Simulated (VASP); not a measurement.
# MoN2 (R3m) in VASP: notebook, part 2 of 2

VASP 6.6.1. Earlier steps stand in the parts before.

**3. Relaxation of cell and atoms, LDA**

This run uses another cell than the first one, of 10.15 Å³/atom, 0.812 times its volume.

File INCAR:

```
SYSTEM = MoN2
ALGO = Normal ; EDIFF = 1E-7
EDIFFG = -0.002 ; ENCUT = 520
GGA = CA ; IBRION = 2
ISIF = 3 ; ISMEAR = 0
KPAR = 4 ; LASPH = .True.
LCHARG = .False. ; LREAL = .False.
LWAVE = .False. ; NELM = 80
NSW = 80 ; PREC = Accurate
SIGMA = 0.02
```

File KPOINTS:

```
k-points
0
Gamma
  12 12 12
  0 0 0
```

File POSCAR:

```
MoN2                                    
1.0
    1.5278164125      0.8820852135      3.7651994863
   -1.5278164125      0.8820852135      3.7651994863
    0.0000000000     -1.7641704347      3.7651994858
  Mo              N             
     1     2
Direct
     0.0079220267831964    0.0079220267831964    0.0079220267832726
     0.2362548705938350    0.2362548705938350    0.2362548705941832
     0.4158231026229718    0.4158231026229718    0.4158231026225477
```

Potentials or basis: VASP PAW LDA potentials, release 64 (Mo_sv, N).

Launch:

```
cat potpaw_LDA.64/Mo_sv/POTCAR potpaw_LDA.64/N/POTCAR > POTCAR
mpirun -np 4 vasp_std > vasp.out
```

OUTCAR:

```text
SYSTEM = MoN2
   EDIFF = 1E-7
   EDIFFG = -0.002
   ENCUT = 520
   GGA = CA
   IBRION = 2
   ISIF = 3
   ISMEAR = 0
   LASPH = .True.
   LREAL = .False.
   NELM = 80
   NSW = 80
   PREC = Accurate

 ion  position               nearest neighbor table
   1  0.008  0.008  0.008-   3 1.95   3 1.95   3 1.95   2 2.13   2 2.13   2 2.13   2 2.58
   2  0.236  0.236  0.236-   1 2.13   1 2.13   1 2.13   1 2.58
   3  0.416  0.416  0.416-   1 1.95   1 1.95   1 1.95

  LATTYP: Found a trigonal (rhomboedric) cell.
 ALAT       =     4.1580072734
 COS(alpha) =     0.7299763225

  Lattice vectors:

 A1 = (   1.5278164125,   0.8820852135,   3.7651994863)
 A2 = (  -1.5278164125,   0.8820852135,   3.7651994863)
 A3 = (   0.0000000000,  -1.7641704347,   3.7651994858)

Analysis of symmetry for initial positions (statically):
=====================================================================
 Subroutine PRICEL returns:
 Original cell was already a primitive cell.

 Routine SETGRP: Setting up the symmetry group for a
 trigonal (rhombohedral) supercell.

 Subroutine GETGRP returns: Found  6 space group operations
 (whereof  6 operations were pure point group operations)
 out of a pool of 12 trial point group operations.

The static configuration has the point symmetry C_3v.

Analysis of symmetry for dynamics (positions and initial velocities):
=====================================================================
 Subroutine PRICEL returns:
 Original cell was already a primitive cell.

 Routine SETGRP: Setting up the symmetry group for a
 trigonal (rhombohedral) supercell.

 Subroutine GETGRP returns: Found  6 space group operations
 (whereof  6 operations were pure point group operations)
 out of a pool of 12 trial point group operations.

The dynamic configuration has the point symmetry C_3v.

 Subroutine INISYM returns: Found  6 space group operations
 (whereof  6 operations are pure point group operations),
 and found     1 'primitive' translations

----------------------------------------------------------------------------------------

                                     Primitive cell

  volume of cell :      30.4453

  direct lattice vectors                    reciprocal lattice vectors
     1.527816412  0.882085214  3.765199486     0.327264451  0.188946219  0.088530059
    -1.527816412  0.882085214  3.765199486    -0.327264451  0.188946219  0.088530059
     0.000000000 -1.764170435  3.765199486     0.000000000 -0.377892439  0.088530059

  length of vectors
     4.158007273  4.158007273  4.158007274     0.388124035  0.388124035  0.388124035

  position of ions in fractional coordinates (direct lattice)
     0.007922027  0.007922027  0.007922027
     0.236254871  0.236254871  0.236254871
     0.415823103  0.415823103  0.415823103

  ion indices of the primitive-cell ions
   primitive index   ion index
                 1           1
                 2           2
                 3           3

[... 63 lines left out ...]
   ISTART =      0    job   : 0-new  1-cont  2-samecut
   ICHARG =      2    charge: 1-file 2-atom 10-const
   ISPIN  =      1    spin polarized calculation?
   LNONCOLLINEAR =      F non collinear calculations
   LSORBIT =      F    spin-orbit coupling
   LASPH  =      T    aspherical Exc in radial PAW
   ENCUT  =  520.0 eV  38.22 Ry    6.18 a.u.   7.73  7.73  7.73*2*pi/ulx,y,z
   NELM   =     80;   NELMIN=  2; NELMDL= -5     # of ELM steps
   EDIFF  = 0.1E-06   stopping-criterion for ELM
   LREAL  =      F    real-space projection
   EDIFFG = -.2E-02   stopping-criterion for IOM
   NSW    =     80    number of steps for IOM
   IBRION =      2    ionic relax: 0-MD 1-quasi-New 2-CG
   NFREE  =      1    steps in history (QN), initial steepest desc. (CG)
   ISIF   =      3    stress and relaxation
   ISYM   =      2    0-nonsym 1-usesym 2-fastsym
   POTIM  = 0.5000    time-step for ionic-motion
   TEBEG  =    0.0;   TEEND  =   0.0 temperature during run
   PSTRESS=    0.0 pullay stress
   NELECT =      24.0000    total number of electrons
   NUPDOWN=      -1.0000    fix difference up-down
   EMIN   =  10.00;   EMAX   =-10.00  energy-range for DOS
   EFERMI =   0.00;   METHOD = LEGACY
   ISMEAR =     0;   SIGMA  =   0.02  broadening in eV -4-tet -1-fermi 0-gaus
   EFERMI_NEDOS =   21; number of points for ismear=-14 and -15
   IALGO  =     38    algorithm
   IMIX   =      4    mixing-type and parameters
     AMIX     =   0.40;   BMIX     =  1.00
     AMIX_MAG =   1.60;   BMIX_MAG =  1.00
  volume/ion in A,a.u.               =      10.15        68.49
  Fermi-wavevector in a.u.,A,eV,Ry     =   1.512301  2.857835 31.117266  2.287055
  Thomas-Fermi vector in A             =   2.622244
   LORBIT       =      0    0 simple, 1 ext, 2 COOP (PROOUT), +10 PAW based schemes
   GGA     = CA    functional components
   LHFCALC =     F    Hartree Fock is set to
   AEXX    =    0.0000 exact exchange contribution
   IVDW    =     0    specifies the selected vdW correction
   LEPSILON=     F    determine dielectric tensor
   LRPA    =     F    only Hartree local field effects (RPA)
 conjugate gradient relaxation of ions
 non-spin polarized calculation
 Gauss-broadening in eV      SIGMA  =   0.02
  energy-cutoff  :      520.00
  volume of cell :       30.45
 maximum number of plane-waves:       848
   NGX = 15   NGY = 15   NGZ = 15

--------------------------------------- Ionic step        1  -------------------------------------------

 number of electron      23.9999999 magnetization

 Free energy of the ion-electron system (eV)
  ---------------------------------------------------
  ext. energy  EPLUGINS =         0.00000000
  ---------------------------------------------------
  free energy    TOTEN  =       -29.40508482 eV

  energy without entropy =      -29.40481784  energy(sigma->0) =      -29.40495133

------------------------ aborting loop because EDIFF is reached ----------------------------------------

  FORCE on cell =-STRESS in cart. coord.  units (eV):
  Direction    XX          YY          ZZ          XY          YZ          ZX
  --------------------------------------------------------------------------------------
  -------------------------------------------------------------------------------------
  Total        0.0990569      0.0990569     -0.0063458      0.0000000      0.0000000      0.0000000
  in kB        5.2128393      5.2128393     -0.3339469      0.0000000      0.0000000      0.0000000
  external PRESSURE =       3.3639106 kB  Pullay stress =       0.0000000 kB
[... 92 lines left out ...]
  FREE ENERGIE OF THE ION-ELECTRON SYSTEM (eV)
  ---------------------------------------------------
  free  energy   TOTEN  =       -29.4051508643 eV

  energy  without entropy=      -29.4048871155  energy(sigma->0) =      -29.40501899

[... ionic steps 4 to 9 ...]

--------------------------------------- Ionic step       10  -------------------------------------------

 number of electron      24.0000000 magnetization

------------------------ aborting loop because EDIFF is reached ----------------------------------------
[... 69 lines left out ...]
--------------------------------------- Ionic step       12  -------------------------------------------

 number of electron      24.0000000 magnetization

 Free energy of the ion-electron system (eV)
  ---------------------------------------------------
  ext. energy  EPLUGINS =         0.00000000
  ---------------------------------------------------
  free energy    TOTEN  =       -29.40520323 eV

  energy without entropy =      -29.40495358  energy(sigma->0) =      -29.40507841

 E-fermi :   9.2282     XC(G=0): -12.9064

 val. band max:        9.2232761651   @ k =  -0.3333   0.3333   0.1667
 cond. band min:       9.2401029262   @ k =   0.5000   0.2500  -0.0000
 fundamental gap:      0.0168267611
 Fermi energy:         9.2281871295

 k-point     1 :       0.0000    0.0000    0.0000
  band No.  band energies     occupation
      1     -52.5842      2.00000
      2     -26.8155      2.00000
      3     -26.7146      2.00000
      4     -26.7146      2.00000
      5      -8.3901      2.00000
      6      -2.6962      2.00000
[... 433 lines left out ...]
      3     -26.9701      2.00000
      4     -26.7024      2.00000
      5      -6.4574      2.00000
      6      -4.2366      2.00000
[... 8 lines left out ...]
     15      12.4395      0.00000
     16      13.7136      0.00000

 [... further k-points ...]

------------------------ aborting loop because EDIFF is reached ----------------------------------------

  FORCE on cell =-STRESS in cart. coord.  units (eV):
  Direction    XX          YY          ZZ          XY          YZ          ZX
  --------------------------------------------------------------------------------------
  -------------------------------------------------------------------------------------
  Total        0.0026572      0.0026572      0.0043122      0.0000000     -0.0000000      0.0000000
  in kB        0.1397230      0.1397230      0.2267464      0.0000000     -0.0000000      0.0000000
  external PRESSURE =       0.1687308 kB  Pullay stress =       0.0000000 kB
[... 18 lines left out ...]
  FREE ENERGIE OF THE ION-ELECTRON SYSTEM (eV)
  ---------------------------------------------------
  free  energy   TOTEN  =       -29.4052032341 eV

  energy  without entropy=      -29.4049535804  energy(sigma->0) =      -29.40507841

 reached required accuracy - stopping structural energy minimisation
```

CONTCAR:

```text
MoN2
   1.00000000000000
     1.5295724407466851    0.8830990568793354    3.7595416570688669
    -1.5295724407466851    0.8830990568793354    3.7595416570688669
     0.0000000000000000   -1.7661981214534912    3.7595416565663293
  Mo              N
     1     2
Direct
     0.0080136096287276    0.0080136096287276    0.0080136096287986
     0.2362195345450283    0.2362195345450283    0.2362195345453764
     0.4157668558262478    0.4157668558262478    0.4157668558258215

  0.00000000E+00  0.00000000E+00  0.00000000E+00
  0.00000000E+00  0.00000000E+00  0.00000000E+00
  0.00000000E+00  0.00000000E+00  0.00000000E+00
```

It took 2.7 min on 4 MPI ranks of Intel Xeon Platinum 8488C (Sapphire Rapids), shared host; peak memory 0.22 GiB.

What came out:

```
Free energy                            : -29.4052 eV
Relaxed volume                         : 10.16 Å³/atom
Relaxed cell                           : a = 4.154 Å, b = 4.154 Å, c = 4.154 Å, α = 43.21°, β = 43.21°, γ = 43.21°
Space group after relaxing (to 0.05 Å) : R3m (No. 160)
Energy gained by relaxing              : 0.0 meV/atom
Ionic steps                            : 12
Pressure after relaxing                : 0.0 GPa
Band gap on the k mesh                 : none (metal or under the smearing width)
```

Step by step:
```csv
step,energy change (eV),largest force (eV/Å),pressure (GPa),volume (Å³)
1,0.0000,0.0006,0.34,30.45
2,0.0001,0.0560,-0.70,30.54
3,-0.0001,0.0238,-0.11,30.48
4,-0.0001,0.0079,-0.02,30.48
5,-0.0001,0.0094,-0.01,30.48
6,-0.0001,0.0045,-0.01,30.48
7,-0.0001,0.0056,0.00,30.48
8,-0.0001,0.0015,-0.03,30.48
9,-0.0001,0.0017,-0.04,30.47
10,-0.0001,0.0019,-0.04,30.47
11,-0.0001,0.0028,0.05,30.46
12,-0.0001,0.0006,0.02,30.47
```

Final structure:
```
Mo N
1.0
     1.52957    0.88310    3.75954
    -1.52957    0.88310    3.75954
     0.00000   -1.76620    3.75954
Mo N
1 2
Cartesian
  0.0000 0.0000 0.0904
  0.0000 0.0000 2.6642
  0.0000 0.0000 4.6893
```

Levels at points of the mesh, in eV from the Fermi level:
| k point | band 10 | band 11 | band 12 | band 13 | band 14 | band 15 |
| --- | --- | --- | --- | --- | --- | --- |
| (0.00, 0.00, 0.00) | -3.68 | -3.68 | 1.95 | 2.23 | 2.62 | 2.62 |
| (0.50, 0.00, 0.00) | -3.86 | -2.78 | 0.22 | 0.70 | 1.22 | 2.22 |
| (0.50, 0.50, 0.00) | -3.47 | -2.69 | -2.19 | 1.05 | 1.54 | 1.66 |
| (0.50, 0.50, 0.50) | -2.91 | -2.91 | -1.69 | 1.86 | 1.99 | 1.99 |

**4. Vibrations by finite differences, LDA**

This run uses another cell than the first one, of 10.16 Å³/atom, 0.813 times its volume.

File INCAR:

```
PREC = Accurate
ENCUT = 520
EDIFF = 1E-8
ISMEAR = 0
SIGMA = 0.02
LREAL = F
LASPH = T
NELM = 80
ALGO = Normal
ISIF = 3
LWAVE = F
LCHARG = F
GGA = CA
IBRION = 6
NFREE = 2
POTIM = 0.015
NSW = 1
KPAR = 4
```

File KPOINTS:

```
regular mesh
0
Gamma
  12 12 12
```

File POSCAR:

```
MoN2                                    
1.0
    1.5295724407      0.8830990569      3.7595416571
   -1.5295724407      0.8830990569      3.7595416571
    0.0000000000     -1.7661981215      3.7595416566
  Mo              N             
     1     2
Direct
     0.0080136096287276    0.0080136096287276    0.0080136096287986
     0.2362195345450283    0.2362195345450283    0.2362195345453764
     0.4157668558262478    0.4157668558262478    0.4157668558258215
```

Potentials or basis: VASP PAW LDA potentials, release 64 (Mo_sv, N).

Launch:

```
cat potpaw_LDA.64/Mo_sv/POTCAR potpaw_LDA.64/N/POTCAR > POTCAR
mpirun -np 4 vasp_std > vasp.out
```

OUTCAR:

```text
PREC = Accurate
   ENCUT = 520
   EDIFF = 1E-8
   ISMEAR = 0
   LREAL = F
   LASPH = T
   NELM = 80
   ISIF = 3
   GGA = CA
   IBRION = 6
   NFREE = 2
   POTIM = 0.015
   NSW = 1

 ion  position               nearest neighbor table
   1  0.008  0.008  0.008-   3 1.96   3 1.96   3 1.96   2 2.13   2 2.13   2 2.13   2 2.57
   2  0.236  0.236  0.236-   1 2.13   1 2.13   1 2.13   1 2.57
   3  0.416  0.416  0.416-   1 1.96   1 1.96   1 1.96

  LATTYP: Found a trigonal (rhomboedric) cell.
 ALAT       =     4.1537464134
 COS(alpha) =     0.7287997182

  Lattice vectors:

 A1 = (   1.5295724407,   0.8830990569,   3.7595416571)
 A2 = (  -1.5295724407,   0.8830990569,   3.7595416571)
 A3 = (   0.0000000000,  -1.7661981215,   3.7595416566)

[... 890 lines left out ...]
  x     0.00000     0.00000     0.00000   -19.58854     0.00000    -2.36611
  y   -19.58854    19.58854     0.00000     0.00000    -2.36611     0.00000
  z     9.34897     9.34897    -5.74116     0.00000     0.00000     0.00000

 INTERNAL STRAIN TENSOR FOR ION    3 for displacements in x,y,z  (eV/Angst):
          X           Y           Z          XY          YZ          ZX
  --------------------------------------------------------------------------------
  x     0.00000    -0.00000     0.00000    17.53567     0.00000    -3.46561
  y    17.53567   -17.53567     0.00000     0.00000    -3.46561     0.00000
  z   -18.28883   -18.28883   -13.73095     0.00000     0.00000     0.00000

 Eigenvectors and eigenvalues of the dynamical matrix
 ----------------------------------------------------

   1 f  =   19.344521 THz   121.545210 2PiTHz  645.263763 cm-1    80.002474 meV
             X         Y         Z           dx          dy          dz
      0.000000 -0.000000  0.090382     0.000000    0.000000   -0.069709
      0.000000 -0.000000  2.664232    -0.000000    0.000000   -0.617125
      0.000000 -0.000000  4.689278    -0.000000   -0.000000    0.783772
[... 43 lines left out ...]
   9 f/i=    0.139803 THz     0.878408 2PiTHz    4.663326 cm-1     0.578178 meV
             X         Y         Z           dx          dy          dz
      0.000000 -0.000000  0.090382     0.875987   -0.000228    0.000000
      0.000000 -0.000000  2.664232     0.337844   -0.000088    0.000000
      0.000000 -0.000000  4.689278     0.344251   -0.000090    0.000000

--------------------------------------------------------------------------------------------------------

 ELASTIC MODULI CONTR FROM IONIC RELAXATION (kBar)
 Direction    XX          YY          ZZ          XY          YZ          ZX
 --------------------------------------------------------------------------------
 XX       -2709.6182    580.4594   -952.8537     -0.0000    430.2361      0.0000
 YY         580.4594  -2709.6182   -952.8537     -0.0000   -430.2361      0.0000
 ZZ        -952.8537   -952.8537  -1611.3469     -0.0000      0.0000      0.0000
 XY          -0.0000     -0.0000     -0.0000  -1645.0388     -0.0000    430.2358
 YZ         430.2361   -430.2361      0.0000     -0.0000   -417.4504      0.0000
 ZX           0.0000      0.0000      0.0000    430.2358      0.0000   -417.4500
 --------------------------------------------------------------------------------

 TOTAL ELASTIC MODULI (kBar)
 Direction    XX          YY          ZZ          XY          YZ          ZX
 --------------------------------------------------------------------------------
 XX        2495.5831   3392.1102   1091.1579     -0.0000    -94.0022      0.0000
 YY        3392.1102   2495.5831   1091.1579     -0.0000     94.0022      0.0000
 ZZ        1091.1579   1091.1579   1936.4277     -0.0000     -0.0000      0.0000
 XY          -0.0000     -0.0000     -0.0000   -448.2636     -0.0000    -94.0026
 YZ         -94.0022     94.0022     -0.0000     -0.0000    599.8409      0.0000
 ZX           0.0000      0.0000      0.0000    -94.0026      0.0000    599.8413
 --------------------------------------------------------------------------------
```

OSZICAR:

```text
N       E                     dE             d eps       ncg     rms          rms(c)
DAV:   1     0.180814881247E+03    0.18081E+03   -0.13907E+04  6048   0.152E+03
DAV:   2    -0.294628142198E+02   -0.21028E+03   -0.20824E+03  7624   0.406E+02
DAV:   3    -0.357624717602E+02   -0.62997E+01   -0.61535E+01  6760   0.714E+01
[... 15 lines left out ...]
DAV:   5    -0.294032953614E+02    0.16642E-04   -0.91601E-05  6216   0.749E-02    0.286E-02
DAV:   6    -0.294032922809E+02    0.30804E-05   -0.13091E-05  7816   0.257E-02    0.443E-03
DAV:   7    -0.294032920512E+02    0.22976E-06   -0.19315E-06  6720   0.103E-02    0.125E-03
DAV:   8    -0.294032920428E+02    0.83578E-08   -0.12544E-07  7216   0.269E-03    0.465E-04
DAV:   9    -0.294032920413E+02    0.14893E-08   -0.87992E-09  3192   0.757E-04
  25 F= -.29403292E+02 E0= -.29403150E+02  d E =-.284510E-03
```

Run time: 23 min. Hardware: 4 MPI ranks of Intel Xeon Platinum 8488C (Sapphire Rapids), shared host; peak memory 0.74 GiB.

What came out:

- Voigt bulk modulus: 201 GPa
- Highest phonon frequency at Γ: 645 cm⁻¹

Phonon frequencies in cm⁻¹ (negative: imaginary):
```tsv
q point	frequencies
(0.000, 0.000, 0.000)	-5 -5 -4 355 355 482 529 529 645
```

Elastic tensor in Voigt notation (GPa, in the Cartesian axes of the cell as first typed):
```
250 339 109  -9   0   0
339 250 109   9   0   0
109 109 194   0   0   0
 -9   9   0  60   0   0
  0   0   0   0  60  -9
  0   0   0   0  -9 -45
```

Clamped-ion elastic tensor (GPa):
```
521 281 204 -52   0   0
281 521 204  52   0   0
204 204 355   0   0   0
-52  52   0 102   0   0
  0   0   0   0 102 -52
  0   0   0   0 -52 120
```

Caveat: the elastic tensor has a negative eigenvalue, so either the cell is unstable as it stands or the mesh is too thin.
